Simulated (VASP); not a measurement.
**Na (relaxed from the fcc structure, space group Fm-3m): computed properties**

Level of theory: PBEsol GGA, VASP's PBE PAW potentials (set 64) (plane waves; VASP).

- space group = Fm-3m (225)
- cell = a = b = c = 5.2109 Å, α = β = γ = 90.00°
- volume per atom = 35.37 Å³/atom
- band gap (over mesh and band path) = none (metal, semimetal or under 0.01 eV)
- density = 1.08 g/cm³

```yaml
crystal:
  lattice:
    - [0.00000, 2.60545, 2.60545]
    - [2.60545, 0.00000, 2.60545]
    - [2.60545, 2.60545, 0.00000]
  atoms:
    - { symbol: Na, position: [0.00000, 0.00000, 0.00000] }
```

The structure was generated: Na was put into the fcc type (Fm-3m), which need not be its known phase. It was relaxed first, which changed the volume by -7 %. Symmetry was kept, so distortions that lower it aren't found.
